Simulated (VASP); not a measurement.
Computed with LDA (Ceperley-Alder, Perdew-Zunger), VASP's LDA PAW potentials (set 64) (plane waves; VASP).

The input files of a VASP run:

**INCAR**
```
ALGO = Normal
EDIFF = 1E-7
ENCUT = 400
ISIF = 2
ISMEAR = -5
LASPH = .TRUE.
LCHARG = .TRUE.
LMAXMIX = 4
LORBIT = 11
LREAL = .FALSE.
LWAVE = .FALSE.
NEDOS = 601
NELM = 100
PREC = Accurate
SYSTEM = CdSe
```

### KPOINTS
```
Automatic mesh
0
G
 9 9 9
```

### POSCAR
```
CdSe
1
    0.0000000000     3.0057119327     3.0057119327
    3.0057119327     0.0000000000     3.0057119327
    3.0057119327     3.0057119327    -0.0000000000
Cd Se
1 1
Direct
  0.0000000000   0.0000000000   0.0000000000
  0.2500000000   0.2500000000   0.2500000000
```

POTCAR, in this order: Cd Se (LDA.64 set). Program: vasp_std.

Output of the run:

OUTCAR:
```
 ion  position               nearest neighbor table
   1  0.000  0.000  0.000-   2 2.60   2 2.60   2 2.60   2 2.60
   2  0.250  0.250  0.250-   1 2.60   1 2.60   1 2.60   1 2.60
  LATTYP: Found a face centered cubic cell.
 ALAT       =     6.0114238654
 Subroutine PRICEL returns:
 Original cell was already a primitive cell.
 Subroutine GETGRP returns: Found 24 space group operations
The static configuration has the point symmetry T_d .
The dynamic configuration has the point symmetry T_d .
 Subroutine INISYM returns: Found 24 space group operations
 Subroutine IBZKPT returns following result:
 Found     35 irreducible k-points:

 Following reciprocal coordinates:
            Coordinates               Weight
  0.000000  0.000000  0.000000      1.000000
  0.111111  0.000000  0.000000      8.000000
  0.222222  0.000000  0.000000      8.000000
  0.333333  0.000000  0.000000      8.000000
  0.444444  0.000000  0.000000      8.000000
  0.111111  0.111111  0.000000      6.000000
  0.222222  0.111111  0.000000     24.000000
  0.333333  0.111111  0.000000     24.000000
  0.444444  0.111111  0.000000     24.000000
 -0.444444  0.111111  0.000000     24.000000
 -0.333333  0.111111  0.000000     24.000000
 -0.222222  0.111111  0.000000     24.000000
 -0.111111  0.111111  0.000000     12.000000
  0.222222  0.222222  0.000000      6.000000
  0.333333  0.222222  0.000000     24.000000
  0.444444  0.222222  0.000000     24.000000
 -0.444444  0.222222  0.000000     24.000000
 -0.333333  0.222222  0.000000     24.000000
 -0.222222  0.222222  0.000000     12.000000
  0.333333  0.333333  0.000000      6.000000
  0.444444  0.333333  0.000000     24.000000
 -0.444444  0.333333  0.000000     24.000000
 -0.333333  0.333333  0.000000     12.000000
  0.444444  0.444444  0.000000      6.000000
 -0.444444  0.444444  0.000000     12.000000
  0.333333  0.222222  0.111111     24.000000
  0.444444  0.222222  0.111111     48.000000
 -0.444444  0.222222  0.111111     48.000000
  0.444444  0.333333  0.111111     24.000000
 -0.444444  0.333333  0.111111     48.000000
 -0.333333  0.333333  0.111111     48.000000
 -0.222222  0.333333  0.111111     24.000000
 -0.444444  0.444444  0.111111     24.000000
 -0.333333  0.444444  0.111111     24.000000
 -0.333333  0.444444  0.222222     24.000000
   k-points           NKPTS =     35   k-points in BZ     NKDIM =     35   number of bands    NBANDS=     13
   number of dos      NEDOS =    601   number of ions     NIONS =      2
   total plane-waves  NPLWV =  21952
   dimension x,y,z NGX =    28 NGY =   28 NGZ =   28
   dimension x,y,z NGXF=    56 NGYF=   56 NGZF=   56
   ions per type =               1   1
   PREC   = accura    normal or accurate (medium, high low for compatibility)
   ISTART =      0    job   : 0-new  1-cont  2-samecut
   ICHARG =      2    charge: 1-file 2-atom 10-const
   ISPIN  =      1    spin polarized calculation?
   LNONCOLLINEAR =      F non collinear calculations
   LSORBIT =      F    spin-orbit coupling
   INIWAV =      1    electr: 0-lowe 1-rand  2-diag
   ENCUT  =  400.0 eV  29.40 Ry    5.42 a.u.   6.93  6.93  6.93*2*pi/ulx,y,z
   NELM   =    100;   NELMIN=  2; NELMDL= -5     # of ELM steps
   EDIFF  = 0.1E-06   stopping-criterion for ELM
   LREAL  =      F    real-space projection
   NLSPLINE    = F    spline interpolate recip. space projectors
   LMAXMIX     =    4 max onsite mixed and CHGCAR
   VOSKOWN=      0    Vosko Wilk Nusair interpolation
   EDIFFG = 0.1E-05   stopping-criterion for IOM
   NSW    =      0    number of steps for IOM
   NBLOCK =      1;   KBLOCK =      1    inner block; outer block
   IBRION =     -1    ionic relax: 0-MD 1-quasi-New 2-CG
...
```

File OSZICAR:
```
       N       E                     dE             d eps       ncg     rms          rms(c)
DAV:   1     0.942892796139E+02    0.94289E+02   -0.78331E+03   934   0.101E+03
DAV:   2    -0.319313383655E+01   -0.97482E+02   -0.93926E+02  1060   0.272E+02
DAV:   3    -0.711275563034E+01   -0.39196E+01   -0.39111E+01  1060   0.561E+01
DAV:   4    -0.713140434522E+01   -0.18649E-01   -0.18647E-01  1020   0.384E+00
DAV:   5    -0.713151625843E+01   -0.11191E-03   -0.11191E-03  1045   0.272E-01    0.707E+00
DAV:   6    -0.679155240476E+01    0.33996E+00   -0.64305E-01  1291   0.114E+01    0.538E+00
DAV:   7    -0.676341993065E+01    0.28132E-01   -0.13998E-01  1005   0.301E+00    0.222E+00
DAV:   8    -0.676036200070E+01    0.30579E-02   -0.15254E-02   960   0.189E+00    0.220E-01
DAV:   9    -0.676005713996E+01    0.30486E-03   -0.20004E-03  1045   0.722E-01    0.519E-02
DAV:  10    -0.676003283063E+01    0.24309E-04   -0.17857E-04   993   0.217E-01    0.334E-02
DAV:  11    -0.676003735086E+01   -0.45202E-05   -0.19008E-05   925   0.446E-02    0.129E-02
DAV:  12    -0.676003691527E+01    0.43559E-06   -0.32670E-06  1010   0.295E-02    0.433E-03
DAV:  13    -0.676003694652E+01   -0.31248E-07   -0.24993E-07   914   0.662E-03
   1 F= -.67600369E+01 E0= -.67600369E+01  d E =0.000000E+00
```

**OUTCAR**
```
------------------------ aborting loop because EDIFF is reached ----------------------------------------
  FORCE on cell =-STRESS in cart. coord.  units (eV):
  Direction    XX          YY          ZZ          XY          YZ          ZX
  --------------------------------------------------------------------------------------
  Total       -0.0073933     -0.0073933     -0.0073933      0.0000000     -0.0000000     -0.0000000
  in kB       -0.2181097     -0.2181097     -0.2181097      0.0000000     -0.0000000     -0.0000000
  external PRESSURE =      -0.2181097 kB  Pullay stress =       0.0000000 kB
  volume of cell :       54.31
      direct lattice vectors                 reciprocal lattice vectors
     0.000000000  3.005711933  3.005711933    -0.166349940  0.166349940  0.166349940
     3.005711933  0.000000000  3.005711933     0.166349940 -0.166349940  0.166349940
     3.005711933  3.005711933  0.000000000     0.166349940  0.166349940 -0.166349940
  FREE ENERGIE OF THE ION-ELECTRON SYSTEM (eV)
  ---------------------------------------------------
  free  energy   TOTEN  =        -6.7600369465 eV

  energy  without entropy=       -6.7600369465  energy(sigma->0) =       -6.76003695

 total charge

# of ion       s       p       d       tot
------------------------------------------
    1        0.466   0.340   9.540  10.346
    2        1.449   2.393   0.025   3.868
--------------------------------------------------
tot          1.915   2.733   9.566  14.213
```
(Selected blocks of OUTCAR.)

File OUTCAR:
```
 val. band max:        1.1069896808   @ k =   0.0000   0.0000   0.0000

 cond. band min:       1.5403882518   @ k =   0.0000   0.0000   0.0000


 Fermi energy:         1.1351533733

 k-point     1 :       0.0000    0.0000    0.0000
  band No.  band energies     occupation
      1     -11.7459      2.00000
      2      -6.9720      2.00000
      3      -6.9720      2.00000
      4      -6.9720      2.00000
      5      -6.5529      2.00000
      6      -6.5529      2.00000
      7       1.1070      2.00000
      8       1.1070      2.00000
      9       1.1070      2.00000
     10       1.5404      0.00000
     11       6.9010      0.00000
     12       6.9010      0.00000
     13       6.9010      0.00000

 k-point     2 :       0.1111    0.0000    0.0000
  band No.  band energies     occupation
      1     -11.6986      2.00000
      2      -6.9565      2.00000
      3      -6.9565      2.00000
      4      -6.9345      2.00000
      5      -6.5540      2.00000
      6      -6.5540      2.00000
      7      -0.0347      2.00000
      8       0.9962      2.00000
      9       0.9962      2.00000
     10       2.4914      0.00000
     11       6.7116      0.00000
     12       7.0758      0.00000
     13       7.0758      0.00000

 k-point     3 :       0.2222    0.0000    0.0000
  band No.  band energies     occupation
      1     -11.5774      2.00000
      2      -6.9207      2.00000
      3      -6.9207      2.00000
      4      -6.8040      2.00000
      5      -6.5528      2.00000
      6      -6.5528      2.00000
      7      -1.4022      2.00000
      8       0.7378      2.00000
      9       0.7378      2.00000
     10       3.1930      0.00000
     11       6.8118      0.00000
     12       7.3938      0.00000
     13       7.3938      0.00000

 k-point     4 :       0.3333    0.0000    0.0000
  band No.  band energies     occupation
      1     -11.4376      2.00000
      2      -6.8867      2.00000
      3      -6.8867      2.00000
...
```

The compound is CdSe in the zinc blende structure, whereas wurtzite is the usual form. It was relaxed first.
